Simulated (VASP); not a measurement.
Method: HSE06 screened hybrid, VASP's PBE PAW potentials (set 64) (plane waves; VASP).

VASP input:

File KPOINTS:
```
Automatic
0
Gamma
1 1 1
0 0 0
```

### POSCAR
```
SiH4
12.0
  1.0000000000   0.0000000000   0.0000000000
  0.0000000000   1.0416666667   0.0000000000
  0.0000000000   0.0000000000   1.0833333333
Si H
1 4
Cart
  0.5000000000   0.5208333333   0.5416666667
  0.5716924646   0.5925262144   0.6133598830
  0.4283075354   0.4491404523   0.6133598830
  0.4283075354   0.5925262144   0.4699734504
  0.5716924646   0.4491404523   0.4699734504
```

INCAR:
```
# general
SYSTEM   = SiH4
PREC     = Normal
ENCUT    = 450   # plane-wave cut-off (eV)
LREAL    = Auto
LASPH    = .TRUE.
ISYM     = 3
SYMPREC  = 1E-4

# electronic loop
EDIFF    = 1E-5
NELM     = 50   # most electronic steps
NELMIN   = 4
ALGO     = Normal

# smearing
ISMEAR   = 0
SIGMA    = 0.05   # width (eV)

# functional
GGA      = PE   # PBE
LHFCALC  = .TRUE.
AEXX     = 0.25
HFSCREEN = 0.2   # 1/Angstrom
PRECFOCK = Fast

# ions
ISIF     = 0

# output
LWAVE    = .FALSE.
LCHARG   = .FALSE.
LVHAR    = .TRUE.
```

POTCAR, in this order: Si H (PBE.64 set). Program: vasp_gam. Read from the step before: WAVECAR.

Output of the run:

File OUTCAR:
```
 ion  position               nearest neighbor table
   1  0.500  0.500  0.500-   2 1.49   3 1.49   4 1.49   5 1.49
   2  0.572  0.569  0.566-   1 1.49
   3  0.428  0.431  0.566-   1 1.49
   4  0.428  0.569  0.434-   1 1.49
   5  0.572  0.431  0.434-   1 1.49
  LATTYP: Found a simple orthorhombic cell.
 ALAT       =    12.0000000000
 B/A-ratio  =     1.0416666667
 C/A-ratio  =     1.0833333333
 Subroutine PRICEL returns:
 Original cell was already a primitive cell.
 Subroutine GETGRP returns: Found  4 space group operations
The static configuration has the point symmetry D_2 .
The dynamic configuration has the point symmetry D_2 .
 Subroutine INISYM returns: Found  4 space group operations
 Subroutine IBZKPT returns following result:
 Found      1 irreducible k-points:

 Following reciprocal coordinates:
            Coordinates               Weight
  0.000000  0.000000  0.000000      1.000000
 Subroutine IBZKPT_HF returns following result:
   k-points           NKPTS =      1   k-points in BZ     NKDIM =      1   number of bands    NBANDS=      8
   number of dos      NEDOS =    301   number of ions     NIONS =      5
   total plane-waves  NPLWV = 313600
   dimension x,y,z NGX =    64 NGY =   70 NGZ =   70
   dimension x,y,z NGXF=   128 NGYF=  140 NGZF=  140
   ions per type =               1   4
   PREC   = normal    normal or accurate (medium, high low for compatibility)
   ISTART =      1    job   : 0-new  1-cont  2-samecut
   ICHARG =      0    charge: 1-file 2-atom 10-const
   ISPIN  =      1    spin polarized calculation?
   LNONCOLLINEAR =      F non collinear calculations
   LSORBIT =      F    spin-orbit coupling
   INIWAV =      1    electr: 0-lowe 1-rand  2-diag
   ENCUT  =  450.0 eV  33.07 Ry    5.75 a.u.  20.76 21.62 22.49*2*pi/ulx,y,z
   NELM   =     50;   NELMIN=  4; NELMDL=  0     # of ELM steps
   EDIFF  = 0.1E-04   stopping-criterion for ELM
   LREAL  =      T    real-space projection
...
```

### OSZICAR
```
       N       E                     dE             d eps       ncg     rms          rms(c)
DAV:   1    -0.219908116195E+02   -0.21991E+02   -0.27527E-01    24   0.450E+00    0.292E+00
DAV:   2    -0.219923164961E+02   -0.15049E-02   -0.36724E-03    32   0.493E-01    0.185E+00
DAV:   3    -0.219919704739E+02    0.34602E-03   -0.23625E-04    24   0.956E-02    0.108E+00
DAV:   4    -0.219918633919E+02    0.10708E-03   -0.13031E-04    32   0.705E-02    0.618E-01
DAV:   5    -0.219918336593E+02    0.29733E-04   -0.32699E-05    32   0.369E-02    0.354E-01
DAV:   6    -0.219918253122E+02    0.83471E-05   -0.74355E-06    24   0.184E-02
   1 F= -.21991825E+02 E0= -.21991825E+02  d E =-.710876E-13
```

**OUTCAR**
```
------------------------ aborting loop because EDIFF is reached ----------------------------------------
  volume of cell :     1950.00
      direct lattice vectors                 reciprocal lattice vectors
    12.000000000  0.000000000  0.000000000     0.083333333  0.000000000  0.000000000
     0.000000000 12.500000000  0.000000000     0.000000000  0.080000000  0.000000000
     0.000000000  0.000000000 13.000000000     0.000000000  0.000000000  0.076923077
 POSITION                                       TOTAL-FORCE (eV/Angst)
 -----------------------------------------------------------------------------------
      6.00000      6.25000      6.50000        -0.000000      0.000000     -0.000000
      6.86031      7.11031      7.36032        -0.088309     -0.096506     -0.099160
      5.13969      5.38969      7.36032         0.088309      0.096506     -0.099160
      5.13969      7.11031      5.63968         0.088309     -0.096506      0.099160
      6.86031      5.38969      5.63968        -0.088309      0.096506      0.099160
 -----------------------------------------------------------------------------------
    total drift:                                0.000001     -0.000000      0.000000
  FREE ENERGIE OF THE ION-ELECTRON SYSTEM (eV)
  ---------------------------------------------------
  free  energy   TOTEN  =       -21.9918253122 eV

  energy  without entropy=      -21.9918253122  energy(sigma->0) =      -21.99182531

  exchange ACFDT corr.  =         0.00000000  see jH, gK, PRB 81, 115126
```
(Selected blocks of OUTCAR.)

File OUTCAR:
```
 val. band max:       -9.3193494178   @ k =   0.0000   0.0000   0.0000

 cond. band min:      -0.3874857217   @ k =   0.0000   0.0000   0.0000


 Fermi energy:        -9.0557543758

 k-point     1 :       0.0000    0.0000    0.0000
  band No.  band energies     occupation
      1     -14.7569      2.00000
      2      -9.3195      2.00000
      3      -9.3194      2.00000
      4      -9.3193      2.00000
      5      -0.3875      0.00000
      6       0.3954      0.00000
      7       0.4109      0.00000
      8       0.4234      0.00000
```

The cell is a molecule in a box. The molecule's geometry comes from a PBE relaxation; the box was set by hand.
